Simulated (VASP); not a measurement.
Consider the following.

```
CELL_PARAMETERS angstrom
      0.00000     3.22064     3.22064
      3.22064     0.00000     3.22064
      3.22064     3.22064     0.00000
ATOMIC_POSITIONS crystal
  Te 0.50000 0.50000 0.50000
  Pb 0.00000 0.00000 0.00000
```

Calculation: PBEsol GGA with spin-orbit coupling, VASP's PBE PAW potentials (set 64) (plane waves; VASP). Settings: 400 eV cut-off, 7×7×7 Γ-centred mesh, Gaussian smearing of 0.050 eV, potentials Te Pb_d.

Problem. The job: PbTe (rock salt), 2 atoms, PBEsol+SOC, static run, 400 eV, 7×7×7 Γ-centred mesh, then the bands along six high-symmetry lines with 8 k-points each. Roughly how much core time does it take on a busy server core?

Solution. About 80 core-seconds (one run on a shared machine, a rough figure). It had 20 irreducible k-points on the mesh, 28 bands, up to 2486 plane-wave coefficients per band (both spinor components together) and 12 electronic steps.

The compound is PbTe in the rock salt structure. It was relaxed first.
